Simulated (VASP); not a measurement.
OSZICAR of a VASP run on TlSe (sg140):

**OSZICAR**
```
       N       E                     dE             d eps       ncg     rms          rms(c)
DAV:   1     0.391449637626E+03    0.39145E+03   -0.33348E+04  3616   0.127E+03
DAV:   2    -0.940454621443E+01   -0.40085E+03   -0.39236E+03  4132   0.290E+02
DAV:   3    -0.294526356149E+02   -0.20048E+02   -0.19719E+02  4215   0.542E+01
DAV:   4    -0.297594265965E+02   -0.30679E+00   -0.30230E+00  3987   0.634E+00
DAV:   5    -0.297651790810E+02   -0.57525E-02   -0.56413E-02  4062   0.747E-01    0.105E+01
DAV:   6    -0.291231607520E+02    0.64202E+00   -0.16084E+00  3814   0.592E+00    0.751E+00
DAV:   7    -0.291157738711E+02    0.73869E-02   -0.42271E-01  3944   0.227E+00    0.307E+00
DAV:   8    -0.291058554747E+02    0.99184E-02   -0.12000E-01  3934   0.145E+00    0.338E-01
DAV:   9    -0.291031321871E+02    0.27233E-02   -0.28093E-02  4273   0.456E-01    0.136E-01
DAV:  10    -0.291030790269E+02    0.53160E-04   -0.56506E-03  3879   0.322E-01    0.470E-02
DAV:  11    -0.291030936532E+02   -0.14626E-04   -0.49297E-04  3977   0.749E-02    0.298E-02
DAV:  12    -0.291030453220E+02    0.48331E-04   -0.31487E-05  3918   0.193E-02    0.163E-02
DAV:  13    -0.291030221497E+02    0.23172E-04   -0.42036E-05  3983   0.129E-02    0.851E-03
DAV:  14    -0.291030163558E+02    0.57938E-05   -0.17335E-06  3985   0.535E-03    0.626E-03
DAV:  15    -0.291030167389E+02   -0.38307E-06   -0.12623E-06  3381   0.262E-03    0.110E-02
DAV:  16    -0.291030182174E+02   -0.14785E-05   -0.10358E-05  2235   0.117E-03    0.494E-03
DAV:  17    -0.291030188158E+02   -0.59845E-06   -0.75241E-06  2533   0.163E-03    0.114E-02
DAV:  18    -0.291030192472E+02   -0.43145E-06   -0.42320E-08  2110   0.662E-04    0.111E-02
DAV:  19    -0.291030200759E+02   -0.82868E-06   -0.12801E-05  2457   0.121E-03    0.504E-03
DAV:  20    -0.291030199846E+02    0.91346E-07   -0.39922E-08  2090   0.638E-04
   1 F= -.29103020E+02 E0= -.29103020E+02  d E =0.000000E+00
```

Task: Which electronic solver shows in the log?

Result: It is blocked Davidson (ALGO = Normal, or the opening steps of other solvers). The INCAR had ALGO = Normal.

Task: Can the final energy be trusted as converged?

Result: Self-consistency was reached. It stopped with EDIFF = 1E-7, NELM = 100 (LDA (Ceperley-Alder, Perdew-Zunger), plane waves, VASP's LDA PAW potentials (set 64)).

The cell is a hypothetical form of TlSe in space group 140 (I4/mcm): Tl and Se sit on each other's sites compared with the real TlSe structure. It was relaxed first, which changed the volume by -17 % and left eight Se around each Tl, close to the CsCl type. The volume change therefore says nothing about real TlSe.
